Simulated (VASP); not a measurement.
# BOF: NMR shieldings and orbital susceptibility

BOF, molecule in box, 3 atoms in the cell. PBE, GIPAW shieldings; PAW potentials O_GW, B_GW, F_GW (PBE set).

Isolated molecule: yes; Vacuum (Å): 12.

## Input

INCAR:
```
SYSTEM = BOF
ALGO = Normal
EDIFF = 1E-7
ENCUT = 1200
GGA = PE
ISMEAR = 0
LASPH = .TRUE.
LCHARG = .FALSE.
LCHIMAG = .TRUE.
LNMR_SYM_RED = .TRUE.
LREAL = .FALSE.
LWAVE = .FALSE.
NELM = 120
NLSPLINE = .TRUE.
PREC = Accurate
SIGMA = 0.01
```

KPOINTS:
```
k-points
0
Gamma
  1 1 1
```

POSCAR:
```
BOF
1.0
   13.9900000000      0.0000000000      0.0000000000
    0.0000000000     13.1400000000      0.0000000000
    0.0000000000      0.0000000000     12.9700000000
O B F
1 1 1
Direct
    0.5709971412      0.4565487066      0.5373824210
    0.5021765572      0.4986719928      0.5011449499
    0.4290028588      0.5434512934      0.4626175790
```

Commands:
```
cat potpaw_PBE.64/O_GW/POTCAR potpaw_PBE.64/B_GW/POTCAR potpaw_PBE.64/F_GW/POTCAR > POTCAR
mpirun -np 4 vasp_std > vasp.out
```

## Result

- Orbital susceptibility (1e-6 cm³ per mole of cells): -20.8

Absolute shieldings:

| Atoms | Isotropic (ppm) | Span (ppm) |
|---|---|---|
| O1 | 193.2 | 327.8 |
| B1 | 90.8 | 196.7 |
| F1 | 378.1 | 161.3 |

Two forms of the response, pGv and vGv, give -20.8 and -21.0 x 10^-6 cm³/mol for the orbital susceptibility of the cell.

The shieldings leave out the G = 0 term, as suits an isolated molecule.

VASP 6.6.1 took 877 s on 4 cores (AMD EPYC 9R45 (Zen 5)), a shared host.
